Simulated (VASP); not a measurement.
Given:

```
NiSi2
1.0
    3.85577     0.00000     0.00000
   -1.92788     3.33919     0.00000
    0.00000     0.00000    30.86001
Si Ni
10 5
Direct
  0.00000   0.00000   0.27046
  0.66667   0.33333   0.37248
  0.33333   0.66667   0.32147
  0.33333   0.66667   0.47450
  0.00000   0.00000   0.42349
  0.00000   0.00000   0.57651
  0.66667   0.33333   0.52550
  0.66667   0.33333   0.67853
  0.33333   0.66667   0.62752
  0.00000   0.00000   0.72954
  0.66667   0.33333   0.29597
  0.33333   0.66667   0.39798
  0.00000   0.00000   0.50000
  0.66667   0.33333   0.60202
  0.33333   0.66667   0.70403
```

Computed with PBE GGA, VASP's PBE PAW potentials (set 64) (plane waves; VASP 6.6.1). Numerical set-up: PREC = Normal, EDIFF = 1E-5, 400 eV cut-off, 8×8×1 Γ-centred mesh, first-order Methfessel-Paxton smearing of 0.10 eV, potentials Si Ni.

Question: The ions are relaxed. What does this cell relax into?

Answer: 
```
NiSi2
1.0
    3.85577     0.00000     0.00000
   -1.92788     3.33919     0.00000
    0.00000     0.00000    30.86001
Si Ni
10 5
Direct
  0.00000   0.00000   0.27349
  0.66667   0.33333   0.37174
  0.33333   0.66667   0.31983
  0.33333   0.66667   0.47393
  0.00000   0.00000   0.42346
  0.00000   0.00000   0.57654
  0.66667   0.33333   0.52607
  0.66667   0.33333   0.68017
  0.33333   0.66667   0.62826
  0.00000   0.00000   0.72651
  0.66667   0.33333   0.29640
  0.33333   0.66667   0.39702
  0.00000   0.00000   0.50000
  0.66667   0.33333   0.60298
  0.33333   0.66667   0.70360
```

Question: How much energy does the relaxation gain?

Answer: The energy (σ→0) changes by -7.2 meV/atom, in 6 ionic steps.

The cell is a thin slab with vacuum, built from NiSi2 (fluorite): (111) face. The run is not spin-polarised, so no magnetic state was tried.
